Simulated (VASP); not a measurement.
Level of theory: PBE GGA + U (Dudarev), VASP's PBE PAW potentials (set 64) (plane waves; VASP 6.6.1).

VASP input:

**POSCAR**
```
Ru2N
1
    2.7477640000     0.0000000000     0.0000000000
   -1.3738820000     2.3796330000     0.0000000000
    0.0000000000     0.0000000000    16.2340770000
N Ru
1 2
Direct
  0.0000000000   0.0000000000   0.5000000000
  0.3333330000   0.6666670000   0.5688080000
  0.6666670000   0.3333330000   0.4311920000
```

**INCAR**
```
! general
SYSTEM  =Ru2N
PREC    =Accurate
ENCUT   =400
LREAL   =.FALSE.
LASPH   =.TRUE.

! electronic loop
EDIFF   =1E-6
NELM    =100
ALGO    =Normal
LMAXMIX =4

! smearing
ISMEAR  =0
SIGMA   =0.136

! functional
GGA     =PE

! DFT+U
LDAU    =.TRUE.
LDAUTYPE=2
LDAUL   =-1 2
LDAUU   =0 6.0
LDAUJ   =0 0

! ions
ISIF    =2

! output
LWAVE   =.FALSE.
LCHARG  =.FALSE.
```

File KPOINTS:
```
kpoints
0
Gamma
 14 14 1
```

POTCAR, in this order: N Ru_pv (PBE.64 set). Program: vasp_std.

The run wrote:

**OSZICAR**
```
       N       E                     dE             d eps       ncg     rms          rms(c)
DAV:   1     0.270132257644E+03    0.27013E+03   -0.18434E+04  1272   0.121E+03
DAV:   2     0.431710615992E+01   -0.26582E+03   -0.25793E+03  1104   0.376E+02
DAV:   3    -0.914349188864E+01   -0.13461E+02   -0.12961E+02  1212   0.773E+01
DAV:   4    -0.954449932771E+01   -0.40101E+00   -0.36842E+00  1108   0.118E+01
DAV:   5    -0.955910777736E+01   -0.14608E-01   -0.14597E-01  1360   0.209E+00    0.422E+01
DAV:   6    -0.817920117936E+01    0.13799E+01   -0.16718E+01  1060   0.336E+01    0.165E+01
DAV:   7    -0.822712705076E+01   -0.47926E-01   -0.59159E+00  1056   0.220E+01    0.144E+01
DAV:   8    -0.795296159665E+01    0.27417E+00   -0.11442E+00  1080   0.991E+00    0.111E+00
DAV:   9    -0.796575223077E+01   -0.12791E-01   -0.11942E-01  1060   0.244E+00    0.733E-01
DAV:  10    -0.798219989857E+01   -0.16448E-01   -0.16779E-02  1136   0.109E+00    0.430E-01
DAV:  11    -0.798914217153E+01   -0.69423E-02   -0.89972E-03  1068   0.690E-01    0.249E-01
DAV:  12    -0.799320363841E+01   -0.40615E-02   -0.71711E-03  1064   0.583E-01    0.162E-01
DAV:  13    -0.799538833430E+01   -0.21847E-02   -0.43297E-03  1040   0.461E-01    0.164E-01
DAV:  14    -0.799621343484E+01   -0.82510E-03   -0.10819E-03  1052   0.244E-01    0.760E-02
DAV:  15    -0.799692269356E+01   -0.70926E-03   -0.15389E-03  1028   0.280E-01    0.670E-02
DAV:  16    -0.799729571738E+01   -0.37302E-03   -0.25066E-04  1016   0.115E-01    0.657E-02
DAV:  17    -0.799797947555E+01   -0.68376E-03   -0.17504E-03  1024   0.306E-01    0.658E-02
DAV:  18    -0.799799391402E+01   -0.14438E-04   -0.10602E-02   980   0.735E-01    0.436E-02
DAV:  19    -0.799896560904E+01   -0.97170E-03   -0.46570E-04   980   0.180E-01    0.221E-02
DAV:  20    -0.799900242827E+01   -0.36819E-04   -0.27807E-04  1064   0.120E-01    0.112E-02
DAV:  21    -0.799903201112E+01   -0.29583E-04   -0.26305E-05  1012   0.448E-02    0.751E-03
DAV:  22    -0.799902520014E+01    0.68110E-05   -0.20039E-04  1040   0.104E-01    0.543E-03
DAV:  23    -0.799902359533E+01    0.16048E-05   -0.30383E-04  1004   0.134E-01    0.947E-03
DAV:  24    -0.799902105374E+01    0.25416E-05   -0.21115E-04  1012   0.115E-01    0.460E-03
DAV:  25    -0.799904146876E+01   -0.20415E-04   -0.10097E-05   968   0.278E-02    0.102E-03
DAV:  26    -0.799904301698E+01   -0.15482E-05   -0.27545E-06   684   0.126E-02    0.726E-04
DAV:  27    -0.799904352072E+01   -0.50373E-06   -0.67471E-07   548   0.584E-03
   1 F= -.79990435E+01 E0= -.79773535E+01  d E =-.433799E-01
```

### OUTCAR
```
------------------------ aborting loop because EDIFF is reached ----------------------------------------
  FORCE on cell =-STRESS in cart. coord.  units (eV):
  Direction    XX          YY          ZZ          XY          YZ          ZX
  --------------------------------------------------------------------------------------
  Total       10.0035149     10.0035113     10.9966606      0.0000000      0.0000000     -0.0000000
  in kB      150.9893064    150.9892522    165.9794761      0.0000000      0.0000000     -0.0000000
  external PRESSURE =     155.9860116 kB  Pullay stress =       0.0000000 kB
  volume of cell :      106.15
      direct lattice vectors                 reciprocal lattice vectors
     2.747764000  0.000000000  0.000000000     0.363932274  0.210116434  0.000000000
    -1.373882000  2.379633000  0.000000000     0.000000000  0.420232868  0.000000000
     0.000000000  0.000000000 16.234077000     0.000000000  0.000000000  0.061598821
 POSITION                                       TOTAL-FORCE (eV/Angst)
 -----------------------------------------------------------------------------------
      0.00000      0.00000      8.11704        -0.000000      0.000000      0.000000
     -0.00000      1.58642      9.23407         0.000000      0.000000      5.214232
      1.37388      0.79321      7.00000        -0.000000     -0.000000     -5.214232
 -----------------------------------------------------------------------------------
    total drift:                                0.000000      0.000000      0.000000
  FREE ENERGIE OF THE ION-ELECTRON SYSTEM (eV)
  ---------------------------------------------------
  free  energy   TOTEN  =        -7.9990435207 eV

  energy  without entropy=       -7.9556635726  energy(sigma->0) =       -7.97735355
```
(Selected blocks of OUTCAR.)

At this cut-off the stress carries a Pulay error, which pulls relaxed volumes low. The cell holds a wide vacuum, so values per volume refer to the whole cell.

The cell is a hypothetical Ru2N sheet with vacuum, from a generated structure that was not relaxed, hence the large forces on Ru. The run is not spin-polarised: magnetic states, which a U of 6 eV on Ru can favour, were not tried, so this need not be the ground state.
